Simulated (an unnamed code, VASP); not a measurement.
# H23C11 (amorphous polyisobutylene at 460 K): VASP beside the unnamed code, part 2 of 2

Aim: how closely do two programs agree when they are given the same cell, functional and k mesh? Of the first pair: The structure shown is the start of the unnamed-code relaxation below; VASP solves that cell, so the two are compared at the walk's first step.

VASP 6.6.1 and the unnamed code.

So far. Step 3 (VASP: single point, LDA, start cell, pair 1): The run ends at a pressure of -0.92 GPa, with forces up to 0.28 eV/Å.

## (4) Comparison

Known differences besides the potentials themselves: the two LDA forms differ slightly; fixed occupations in the unnamed code, narrow Gaussian smearing in VASP; the cutoff is 420 eV in the unnamed code and 520 eV in VASP (PREC = Accurate, projectors in real space); VASP's log shows a relativistic correction to its local exchange, the unnamed code's none. Total energies have different zeros and are not compared.

Forces on 10 of the 136 atoms, those with the largest forces and the largest differences (eV/Å; atoms numbered as in POSCAR):

| atom | unnamed code x, y, z | VASP x, y, z |
| --- | --- | --- |
| H60 | 0.304, 0.040, 0.062 | 0.255, 0.031, 0.049 |
| H76 | 0.296, -0.001, -0.064 | 0.248, -0.002, -0.047 |
| H79 | 0.285, 0.036, -0.074 | 0.240, 0.027, -0.058 |
| H80 | 0.273, 0.068, -0.037 | 0.224, 0.050, -0.026 |
| H93 | -0.322, 0.046, -0.004 | -0.272, 0.035, -0.003 |
| H97 | 0.283, -0.080, -0.015 | 0.239, -0.062, -0.010 |
| H110 | -0.113, -0.034, 0.065 | -0.081, -0.016, 0.027 |
| H119 | -0.058, -0.001, 0.027 | -0.038, 0.030, -0.010 |
| H120 | 0.324, 0.053, 0.018 | 0.278, 0.044, 0.014 |
| H123 | 0.311, 0.064, 0.008 | 0.261, 0.051, 0.005 |

The forces differ by 24 meV/Å r.m.s., which is 31.3 % of the r.m.s. force of 0.076 eV/Å (both taken over all components).

## (5) the unnamed code: relaxation, LDA

This run makes the geometry at which the two programs are then compared.

The structure compared here is the end of the unnamed-code relaxation.

This is the run of step 2 again, met here at its other cell.

## (6) VASP: single point, LDA, relaxed atoms in a fixed cell, pair 2

The same cell, functional (in two slightly different forms) and mesh now go to VASP, with its own data sets.

Input file INCAR:

```
SYSTEM = H23C11
PREC = Accurate
ENCUT = 600
EDIFF = 1E-06
NELM = 120
ISMEAR = 0
SIGMA = 0.01
LREAL = Auto
ALGO = Normal
GGA = CA
NBANDS = 229
LORBIT = 11
LWAVE = .FALSE.
LCHARG = .FALSE.
ISIF = 2
LASPH = .TRUE.
GGA_COMPAT = .FALSE.
EFERMI = MIDGAP
```

Input file POSCAR:

```
H23C11
1.0
   10.3373100000     -0.2896400000     -0.3018500000
   -0.2925400000     10.3035200000      0.0697800000
   -0.3048700000      0.0697800000     10.2326700000
C H
44 92
Direct
    0.7869200000      0.6614600000      0.9644300000
    0.9159700000      0.7372500000      0.9751500000
    0.9893500000      0.7343000000      0.1092400000
    0.9040400000      0.7874100000      0.2097500000
    0.1094400000      0.8247400000      0.1050900000
    0.0195400000      0.5973100000      0.1572400000
    0.1157900000      0.5112800000      0.0972400000
    0.0877900000      0.4915000000      0.9511400000
    0.2552800000      0.5661100000      0.1152700000
    0.1165600000      0.3803500000      0.1722400000
    0.9947700000      0.2929000000      0.1968900000
    0.9071000000      0.2786000000      0.0732200000
    0.0441100000      0.1591100000      0.2292000000
    0.9319800000      0.3418400000      0.3190100000
    0.7910500000      0.3079300000      0.3486000000
    0.6970300000      0.3670800000      0.2474800000
    0.7585600000      0.1625300000      0.3537800000
    0.7605500000      0.3718500000      0.4775200000
    0.8439100000      0.3675700000      0.6061400000
    0.9627000000      0.4618800000      0.6071300000
    0.8851900000      0.2329200000      0.6434900000
    0.7588000000      0.4107900000      0.7117300000
    0.6104900000      0.9449300000      0.9769500000
    0.5885400000      0.0883100000      0.9721500000
    0.4471500000      0.1258900000      0.9602200000
    0.4494400000      0.2725300000      0.9705400000
    0.3790400000      0.0664600000      0.0762600000
    0.3884300000      0.0734800000      0.8287000000
    0.2597900000      0.1152100000      0.7650600000
    0.1523700000      0.1018600000      0.8600900000
[... 100 atom lines left out ...]
    0.7925800000      0.7266700000      0.6481700000
    0.7641800000      0.6585000000      0.4890400000
    0.8396200000      0.8174300000      0.5071200000
    0.6676300000      0.9193000000      0.7101300000
    0.5616200000      0.9936900000      0.5915700000
    0.7299900000      0.9939200000      0.5671300000
```

Input file KPOINTS:

```
Automatic mesh
0
Gamma
1 1 1
0 0 0
```

PAW data sets: C and H (LDA family, release 64).

Launch:

```sh
$ export OMP_NUM_THREADS=3
$ mpirun -np 1 vasp_gam
```

Numbers of over 12 decimals in the logs are rounded to 6 here.

The program printed:

```text
[... set-up lines as in an earlier step ...]
 entering main loop
       N       E                     dE             d eps       ncg     rms          rms(c)
DAV:   1     0.158523771758E+04    0.15852E+04   -0.14441E+05   458   0.120E+03
DAV:   2    -0.659244141996E+03   -0.22445E+04   -0.21098E+04   583   0.259E+02
DAV:   3    -0.863249847168E+03   -0.20401E+03   -0.20218E+03   596   0.773E+01
DAV:   4    -0.868531716172E+03   -0.52819E+01   -0.52669E+01   580   0.143E+01
[...]
DAV:  17    -0.783497491498E+03   -0.14758E-05   -0.23405E-05   588   0.136E-02    0.502E-03
DAV:  18    -0.783497492519E+03   -0.10212E-05   -0.86211E-06   564   0.621E-03    0.340E-03
DAV:  19    -0.783497492323E+03    0.19634E-06   -0.62849E-07   404   0.233E-03
   1 F= -.78349749E+03 E0= -.78349749E+03  d E =0.000000E+00
```

OUTCAR, selected parts (step 6):

```text
  FREE ENERGIE OF THE ION-ELECTRON SYSTEM (eV)
  ---------------------------------------------------
  free  energy   TOTEN  =      -783.4974923227 eV

  energy  without entropy=     -783.4974923227  energy(sigma->0) =     -783.49749232
```

The run ends at a pressure of 0.08 GPa, with forces up to 0.054 eV/Å.

## (7) Side by side

What differs besides the data sets and the points named for the pairs above, as far as they apply: the cutoff is 420 eV in the unnamed code and 600 eV in VASP (PREC = Accurate, projectors in real space). Total energies have different zeros and are not compared.

Both answers:

| quantity | unnamed code | VASP | difference |
| --- | --- | --- | --- |
| pressure (GPa) | -0.07 | 0.08 | -0.14 |
| gap on the k mesh (eV) | 5.135 | 5.134 | +0.001 |

Forces on 10 of the 136 atoms, those with the largest forces and the largest differences (eV/Å; atoms numbered as in POSCAR):

```
atom         unnamed x, y, z            VASP x, y, z
 H46    -0.005, 0.004, 0.003    -0.036, 0.019, 0.032
 H56  -0.001, -0.004, -0.007  -0.043, -0.027, -0.005
 H72    0.003, -0.003, 0.003    0.031, -0.018, 0.038
 H94    0.004, 0.004, -0.003    0.027, 0.024, -0.038
H103   0.002, -0.002, -0.007   0.000, -0.049, -0.001
H111    0.002, -0.004, 0.007   -0.041, 0.012, -0.006
H121    0.005, -0.005, 0.001   0.026, -0.047, -0.004
H126    0.001, -0.004, 0.004    0.012, -0.005, 0.049
H127   -0.002, -0.007, 0.003   0.010, -0.050, -0.012
H136   -0.003, -0.002, 0.002    0.034, 0.025, -0.014
```

The forces differ by 22 meV/Å r.m.s., where the r.m.s. force is 0.006 eV/Å in the unnamed code and 0.023 eV/Å in VASP: the atoms lie near their places of rest in the unnamed code, so a percentage would say little (all taken over all components). A gap on the mesh is an upper bound, since the band edges may lie between its points.

## (8) Outcome

```json
{"r.m.s. force difference (single point, LDA, start cell, pair 1)": "24 meV/Å", "r.m.s. force difference (single point, LDA, relaxed atoms in a fixed cell, pair 2)": "22 meV/Å"}
```

What this shows: The r.m.s. force difference is 24 meV/Å (single point, LDA, start cell, pair 1), beyond the 12 meV/Å picked in this series as the mark of a large difference. What causes the difference of the single point, LDA, start cell, pair 1 pair stays open here. What causes the difference of the single point, LDA, relaxed atoms in a fixed cell, pair 2 pair stays open here. How closely two codes agree says nothing of how well the functional describes the real material.

[Lines on the potential files, build, host, timing and source positions are cut from VASP's logs without a mark.]

[Logs are printed without paths, hosts, clocks, repeated set-up lines and the standing remarks that a program may print on its own settings, such as how far it seeks lower states.]

[Hosts, paths, dates, database ids (printed as entryN), source tags and the programs' standing remarks are cut or masked in the printed files.]

[VASP runs that did not converge can be left out without a line of their own.]
